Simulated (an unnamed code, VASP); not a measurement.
# GaAs: VASP beside the unnamed code, part 2 of 2

One calculation is typed for both programs; each brings its own data sets. How far apart do they land? The cell is taken from a series of runs on this material, whose earlier steps may have relaxed, scaled, displaced or heated it; both programs get it as it stands.

VASP 6.6.1 and the unnamed code.

So far: Set-up; VASP: relaxation of cell and atoms, PBEsol, pair 1; the unnamed code: relaxation of cell and atoms, PBEsol, pair 1; Side by side.

**5. The unnamed code: relaxation of cell and atoms, PBEsol, pair 2**

Level of this step: the unnamed code beside VASP: Kohn-Sham DFT, plane waves, PBEsol (unnamed code).

The relaxed volume is the usual yardstick between codes: in a stiff, nearly cubic crystal its relative difference is about their pressure difference at one cell divided by the bulk modulus. This pair takes another cell of the material, with 8 atoms against 4 for the pair before.

The cell is taken from a series of runs on this material, whose earlier steps may have relaxed, scaled, displaced or heated it; both programs get it as it stands.

The input, input.yaml:

```yaml
crystal:
  lattice:
    - [4.0, 0.0, 0.0]
    - [-2.0, 3.46410162, 0.0]
    - [0.0, 0.0, 13.08]
  atoms:
    - { symbol: As, position: [0.66666667, 0.33333333, 0.1875] }
    - { symbol: As, position: [0.0, 0.0, 0.4375] }
    - { symbol: As, position: [0.33333333, 0.66666667, 0.6875] }
    - { symbol: As, position: [0.0, 0.0, 0.9375] }
    - { symbol: Ga, position: [0.66666667, 0.33333333, 0.0] }
    - { symbol: Ga, position: [0.0, 0.0, 0.25] }
    - { symbol: Ga, position: [0.33333333, 0.66666667, 0.5] }
    - { symbol: Ga, position: [0.0, 0.0, 0.75] }
kpoints:
  mp_grid: { grid: [9, 9, 3] }
scf:
  occupations: { method: fermi_dirac, width: 0.02 }
hamiltonian:
  xc: pbesol
  pseudopotentials: { kind: paw, paw: { folder: soft_1 }, xc_functional: pbe }
basis:
  ecutwfc: 600
output:
  forces: true
  stress: true
relax:
  f_tol: 0.005
  max_steps: 70
  cell: { stress_tol: 0.02, p_target: 0 }
```

Launch:

```console
$ dft run input.yaml --threads 4 --pin off --max-ram 10240MiB --backend cpu --events-out ev --progress --plain --runs-dir out
```

Numbers of over 12 decimals in the logs are rounded to 6 here.

What it wrote:

```text
[...]
Crystal: 8 atoms, lattice volume = 181.242 Å³
Basis set: ecut = 600 eV, 6011 PW (Γ), exchange–correlation on 64×64×216 points (8 copies of the dense FFT grid, shifted against one another)
Bands: 68, of which v1, the nominal top of the filled ones, is band 56 counted from 1 (55 counted from 0)
Symmetry: 12 space group operations
[...]
- [0, 0.0, 13.107945]
  atoms:
    - { symbol: As, position: [0.666667, 0.333333, 0.187768] }
    - { symbol: As, position: [0, 0, 0.436995] }
    - { symbol: As, position: [0.333333, 0.666667, 0.687768] }
    - { symbol: As, position: [0, 0, 0.936995] }
    - { symbol: Ga, position: [0.666667, 0.333333, -0.000131832] }
    - { symbol: Ga, position: [0, 0, 0.250369] }
    - { symbol: Ga, position: [0.333333, 0.666667, 0.499868] }
    - { symbol: Ga, position: [0, 0, 0.750369] }
[key lines of the parts left out:]
SCF converged after 5 iterations
Free energy (F): -34227.445852 eV
Fermi energy:    8.031008 eV
P = ⅓ Tr σ = 0.0005 GPa (0.005 kbar)
```

Together with a second run for the bands and any earlier pass of the relaxation (not shown), it took 2 min on 4 threads of Arm Neoverse N1, shared host.

**6. VASP: relaxation of cell and atoms, PBEsol, pair 2**

The same cell, functional, mesh and smearing now go to VASP, with its own data sets.

The input, INCAR:

```
SYSTEM = GaAs
PREC = Accurate
ENCUT = 500
EDIFF = 1E-07
NELM = 120
ISMEAR = -1
SIGMA = 0.02
LREAL = .FALSE.
ALGO = Normal
GGA = PS
NBANDS = 44
LORBIT = 11
LWAVE = .FALSE.
LCHARG = .FALSE.
ISIF = 3
IBRION = 2
NSW = 80
EDIFFG = -0.005
LASPH = .TRUE.
GGA_COMPAT = .FALSE.
NELMIN = 4
EFERMI = MIDGAP
KPAR = 2
```

The input, POSCAR:

```
GaAs
1.0
    4.0000000000      0.0000000000      0.0000000000
   -2.0000000000      3.4641016200      0.0000000000
    0.0000000000      0.0000000000     13.0800000000
As Ga
4 4
Direct
    0.6666666700      0.3333333300      0.1875000000
    0.0000000000      0.0000000000      0.4375000000
    0.3333333300      0.6666666700      0.6875000000
    0.0000000000      0.0000000000      0.9375000000
    0.6666666700      0.3333333300      0.0000000000
    0.0000000000      0.0000000000      0.2500000000
    0.3333333300      0.6666666700      0.5000000000
    0.0000000000      0.0000000000      0.7500000000
```

The input, KPOINTS:

```
Automatic mesh
0
Gamma
9 9 3
0 0 0
```

Potentials, in the order of the species: As and Ga_d (PBE family, release 64).

Launch:

```console
$ mpirun -np 2 vasp_std
```

What it wrote:

```text
[banner, memory and clock lines left out]
running    2 mpi-ranks, on    1 nodes
[...]
[... a notice as in an earlier step ...]

 LDA part: xc-table for (Slater+PW92), standard interpolation
 POSCAR, INCAR and KPOINTS ok, starting setup
[...]
entering main loop
       N       E                     dE             d eps       ncg     rms          rms(c)
DAV:   1     0.614836503507E+03    0.61484E+03   -0.32140E+04  2216   0.226E+03
DAV:   2     0.649835747855E+02   -0.54985E+03   -0.53414E+03  2248   0.582E+02
DAV:   3    -0.308799258124E+02   -0.95864E+02   -0.92949E+02  2484   0.173E+02
DAV:   4    -0.369682471291E+02   -0.60883E+01   -0.60487E+01  2596   0.427E+01
[...]
DAV:  13    -0.363243262604E+02    0.68852E-05   -0.82825E-05  2408   0.176E-01    0.564E-03
DAV:  14    -0.363243284165E+02   -0.21560E-05   -0.21702E-05  2880   0.310E-02    0.579E-03
DAV:  15    -0.363243284209E+02   -0.44583E-08   -0.42878E-07  2232   0.238E-02
   1 F= -.36324328E+02 E0= -.36324328E+02  d E =-.363243E+02
[... from here on, the cycles between the ionic steps are left out ...]
   2 F= -.36325590E+02 E0= -.36325590E+02  d E =-.126113E-02
   3 F= -.36325604E+02 E0= -.36325604E+02  d E =-.127595E-02
   4 F= -.36325904E+02 E0= -.36325904E+02  d E =-.299591E-03
   5 F= -.36325960E+02 E0= -.36325960E+02  d E =-.355418E-03
   6 F= -.36325960E+02 E0= -.36325960E+02  d E =-.355332E-03
   7 F= -.36325997E+02 E0= -.36325997E+02  d E =-.369238E-04
   8 F= -.36325998E+02 E0= -.36325998E+02  d E =-.385755E-04
   9 F= -.36325998E+02 E0= -.36325998E+02  d E =-.385789E-04
  10 F= -.36326005E+02 E0= -.36326005E+02  d E =-.694165E-05
 trial-energy change:   -0.000007  1 .order   -0.000007   -0.000013   -0.000001
 step:   1.0619(harm=  1.0619)  dis= 0.00030  next Energy=   -36.326005 (dE=-0.714E-05)
 reached required accuracy - stopping structural energy minimisation
```

Parts of OUTCAR (step 6):

```text
  Total       -0.0113435     -0.0113435      0.0058462      0.0000000      0.0000000      0.0000000
  in kB       -0.1001331     -0.1001331      0.0516062      0.0000000      0.0000000      0.0000000
  external PRESSURE =      -0.0495534 kB  Pullay stress =       0.0000000 kB

 POSITION                                       TOTAL-FORCE (eV/Angst)
 -----------------------------------------------------------------------------------
      1.99874      1.15398      2.46270        -0.000000      0.000000     -0.000572
      0.00000     -0.00000      5.73120        -0.000000      0.000000      0.001565
     -0.00000      2.30795      9.02033         0.000000     -0.000000     -0.000572
      3.99749     -0.00000     12.28882        -0.000000     -0.000000      0.001565
      1.99874      1.15398     13.11347        -0.000000      0.000000      0.000046
     -1.99874      3.46193      3.28371         0.000000      0.000000     -0.001039
     -0.00000      2.30795      6.55584         0.000000     -0.000000      0.000046
      3.99749     -0.00000      9.84133        -0.000000     -0.000000     -0.001039
 -----------------------------------------------------------------------------------
    total drift:                               -0.000000     -0.000001      0.000210

  FREE ENERGIE OF THE ION-ELECTRON SYSTEM (eV)
  ---------------------------------------------------
  free  energy   TOTEN  =       -36.3260052281 eV

  energy  without entropy=      -36.3260051079  energy(sigma->0) =      -36.32600517

[... 1 part as in an earlier step ...]

[... 3 further parts left out ...]
[key lines of the parts left out:]
E-fermi :   4.0326
```

**7. Differences**

What differs besides the data sets and the points named for the pairs above, as far as they apply: the data sets hold 112 valence electrons in the unnamed code (on its PAW soft_1 files) and 72 in VASP. Total energies have different zeros and are not compared.

The two programs side by side:

```
                                         quantity  unnamed   VASP  difference
                                      volume (Å³)  181.14  181.50     -0.20 %
edge a after relaxation, in the typed setting (Å)   3.995   3.998     -0.07 %
edge c after relaxation, in the typed setting (Å)  13.108  13.115     -0.06 %
```

**8. VASP: relaxation of cell and atoms, PBEsol, pair 3**

The relaxed volume is the usual yardstick between codes: in a stiff, nearly cubic crystal its relative difference is about their pressure difference at one cell divided by the bulk modulus. This pair takes another cell of the material, with 12 atoms against 8 for the pair before.

INCAR: that of step 6 with these lines changed.

```diff
@@ -10,3 +10,3 @@
 GGA = PS
-NBANDS = 44
+NBANDS = 66
 LORBIT = 11
```

The input, POSCAR:

```
GaAs
1.0
    4.0000000000      0.0000000000      0.0000000000
   -2.0000000000      3.4641016200      0.0000000000
    0.0000000000      0.0000000000     19.6200000000
As Ga
6 6
Direct
    0.0000000000      0.0000000000      0.1250000000
    0.3333333300      0.6666666700      0.2916666700
    0.6666666700      0.3333333300      0.4583333300
    0.0000000000      0.0000000000      0.6250000000
    0.6666666700      0.3333333300      0.7916666700
    0.3333333300      0.6666666700      0.9583333300
    0.0000000000      0.0000000000      0.0000000000
    0.3333333300      0.6666666700      0.1666666700
    0.6666666700      0.3333333300      0.3333333300
    0.0000000000      0.0000000000      0.5000000000
    0.6666666700      0.3333333300      0.6666666700
    0.3333333300      0.6666666700      0.8333333300
```

The input, KPOINTS:

```
Automatic mesh
0
Gamma
9 9 2
0 0 0
```

Launch:

```console
$ mpirun -np 2 vasp_std
```

What it wrote:

```text
[banner, memory and clock lines left out]
running    2 mpi-ranks, on    1 nodes
[...]
[... a notice as in an earlier step ...]

 LDA part: xc-table for (Slater+PW92), standard interpolation
 POSCAR, INCAR and KPOINTS ok, starting setup
[...]
entering main loop
       N       E                     dE             d eps       ncg     rms          rms(c)
DAV:   1     0.104019478177E+04    0.10402E+04   -0.46474E+04  3548   0.226E+03
DAV:   2     0.143721497412E+03   -0.89647E+03   -0.86408E+03  3344   0.637E+02
DAV:   3    -0.404187585613E+02   -0.18414E+03   -0.17532E+03  3806   0.193E+02
DAV:   4    -0.550522402754E+02   -0.14633E+02   -0.14416E+02  3796   0.529E+01
[...]
DAV:  14    -0.545084262183E+02   -0.13932E-05   -0.17336E-05  4216   0.558E-02    0.444E-03
DAV:  15    -0.545084260486E+02    0.16968E-06   -0.66447E-06  4372   0.215E-02    0.138E-03
DAV:  16    -0.545084259847E+02    0.63952E-07   -0.98206E-07  4136   0.704E-03
   1 F= -.54508426E+02 E0= -.54508426E+02  d E =-.545084E+02
[... from here on, the cycles between the ionic steps are left out ...]
   2 F= -.54509617E+02 E0= -.54509617E+02  d E =-.119122E-02
   3 F= -.54509632E+02 E0= -.54509632E+02  d E =-.120577E-02
   4 F= -.54509990E+02 E0= -.54509990E+02  d E =-.358051E-03
   5 F= -.54510008E+02 E0= -.54510008E+02  d E =-.376235E-03
   6 F= -.54510080E+02 E0= -.54510080E+02  d E =-.724482E-04
   7 F= -.54510042E+02 E0= -.54510041E+02  d E =-.335348E-04
[...]
reached required accuracy - stopping structural energy minimisation
```

OUTCAR, selected parts (step 8):

```text
  Total        0.0110657      0.0110657      0.0005671      0.0000000     -0.0000000      0.0000000
  in kB        0.0651149      0.0651149      0.0033373      0.0000000     -0.0000000      0.0000000
  external PRESSURE =       0.0445224 kB  Pullay stress =       0.0000000 kB

 POSITION                                       TOTAL-FORCE (eV/Angst)
 -----------------------------------------------------------------------------------
      0.00000      0.00000      2.46199         0.000000     -0.000000      0.002686
     -0.00000      2.30909      5.73199         0.000000     -0.000000      0.002146
      1.99973      1.15455      9.00081         0.000000     -0.000000     -0.001328
      0.00000      0.00000     12.28952        -0.000000      0.000000      0.002686
      1.99973      1.15455     15.55952        -0.000000     -0.000000      0.002146
     -0.00000      2.30909     18.82834        -0.000000     -0.000000     -0.001328
      0.00000      0.00000     19.65258         0.000000     -0.000000     -0.002125
     -0.00000      2.30909      3.28247         0.000000     -0.000000      0.001140
      1.99973      1.15455      6.55092         0.000000     -0.000000     -0.002519
      0.00000      0.00000      9.82505        -0.000000      0.000000     -0.002125
      1.99973      1.15455     13.10999        -0.000000     -0.000000      0.001140
     -0.00000      2.30909     16.37845        -0.000000     -0.000000     -0.002519
 -----------------------------------------------------------------------------------
    total drift:                               -0.000001     -0.000001      0.000099

  FREE ENERGIE OF THE ION-ELECTRON SYSTEM (eV)
  ---------------------------------------------------
  free  energy   TOTEN  =       -54.5100415204 eV

  energy  without entropy=      -54.5100413100  energy(sigma->0) =      -54.51004142

[... 1 part as in an earlier step ...]

[... 3 further parts left out ...]
[key lines of the parts left out:]
E-fermi :   4.0141
```

**9. The unnamed code: relaxation of cell and atoms, PBEsol, pair 3**

The same cell, functional, mesh and smearing now go to the unnamed code.

The cell is taken from a series of runs on this material, whose earlier steps may have relaxed, scaled, displaced or heated it; both programs get it as it stands.

input.yaml, the sections that differ from step 5:

```yaml
crystal:
  lattice:
    - [4.0, 0.0, 0.0]
    - [-2.0, 3.46410162, 0.0]
    - [0.0, 0.0, 19.62]
  atoms:
    - { symbol: As, position: [0.0, 0.0, 0.125] }
    - { symbol: As, position: [0.33333333, 0.66666667, 0.29166667] }
    - { symbol: As, position: [0.66666667, 0.33333333, 0.45833333] }
    - { symbol: As, position: [0.0, 0.0, 0.625] }
    - { symbol: As, position: [0.66666667, 0.33333333, 0.79166667] }
    - { symbol: As, position: [0.33333333, 0.66666667, 0.95833333] }
    - { symbol: Ga, position: [0.0, 0.0, 0.0] }
    - { symbol: Ga, position: [0.33333333, 0.66666667, 0.16666667] }
    - { symbol: Ga, position: [0.66666667, 0.33333333, 0.33333333] }
    - { symbol: Ga, position: [0.0, 0.0, 0.5] }
    - { symbol: Ga, position: [0.66666667, 0.33333333, 0.66666667] }
    - { symbol: Ga, position: [0.33333333, 0.66666667, 0.83333333] }
kpoints:
  mp_grid: { grid: [9, 9, 2] }
# scf, hamiltonian, basis, output, relax: as in step 5
```

Launch:

```console
$ dft run input.yaml --threads 4 --pin off --max-ram 10240MiB --backend cpu --events-out ev --progress --plain --runs-dir out
```

What it wrote:

```text
[...]
Crystal: 12 atoms, lattice volume = 271.863 Å³
Basis set: ecut = 600 eV, 8953 PW (Γ), exchange–correlation on 64×64×320 points (8 copies of the dense FFT grid, shifted against one another)
Bands: 101, of which v1, the nominal top of the filled ones, is band 84 counted from 1 (83 counted from 0)
Symmetry: 12 space group operations
[...]
k-points: 24 of 162
[...]
- { symbol: As, position: [0.666667, 0.333333, 0.791647] }
    - { symbol: As, position: [0.333333, 0.666667, 0.957916] }
    - { symbol: Ga, position: [0, 0, -0.000120473] }
    - { symbol: Ga, position: [0.333333, 0.666667, 0.167023] }
    - { symbol: Ga, position: [0.666667, 0.333333, 0.333267] }
    - { symbol: Ga, position: [0, 0, 0.499880] }
    - { symbol: Ga, position: [0.666667, 0.333333, 0.667023] }
    - { symbol: Ga, position: [0.333333, 0.666667, 0.833267] }
[key lines of the parts left out:]
SCF converged after 6 iterations
Free energy (F): -51341.189671 eV
Fermi energy:    8.010007 eV
P = ⅓ Tr σ = -0.0023 GPa (-0.023 kbar)
```

Together with a second run for the bands and any earlier pass of the relaxation (not shown), it took 3.3 min on 4 threads of Arm Neoverse V1, shared host.

**10. Side by side**

What differs besides the data sets and the points named for the pairs above, as far as they apply: the data sets hold 168 valence electrons in the unnamed code (on its PAW soft_1 files) and 108 in VASP. Total energies have different zeros and are not compared.

Compared:

```
                                         quantity  unnamed   VASP  difference
                                      volume (Å³)  271.77  272.28     -0.19 %
edge a after relaxation, in the typed setting (Å)   3.997   3.999     -0.06 %
edge c after relaxation, in the typed setting (Å)  19.642  19.655     -0.07 %
```

**11. Outcome**

```
difference in volume (relaxation of cell and atoms, PBEsol, pair 1) : -0.18 %
difference in volume (relaxation of cell and atoms, PBEsol, pair 2) : -0.20 %
difference in volume (relaxation of cell and atoms, PBEsol, pair 3) : -0.19 %
```

In words: The difference in volume is -0.20 % (relaxation of cell and atoms, PBEsol, pair 2), within the 1.2 % picked in this series as the mark of a large difference, as far as the stopping tolerances let one tell. The data sets hold unlike numbers of valence electrons (56 in the unnamed code and 36 in VASP, 112 in the unnamed code and 72 in VASP and 168 in the unnamed code and 108 in VASP), so part of the differences may come from the potentials. 1 further pair of this series is not shown here. Such differences can come from data sets, numerical settings and the points named under the comparisons, not from the functional's error against experiment.

[Lines on the potential files, build, host, timing and source positions are cut from VASP's logs without a mark.]

[Logs are printed without paths, hosts, clocks, repeated set-up lines and the standing remarks that a program may print on its own settings, such as how far it seeks lower states.]

[Hosts, paths, dates, database ids (printed as entryN), source tags and the programs' standing remarks are cut or masked in the printed files.]

[VASP runs that did not converge can be left out without a line of their own.]
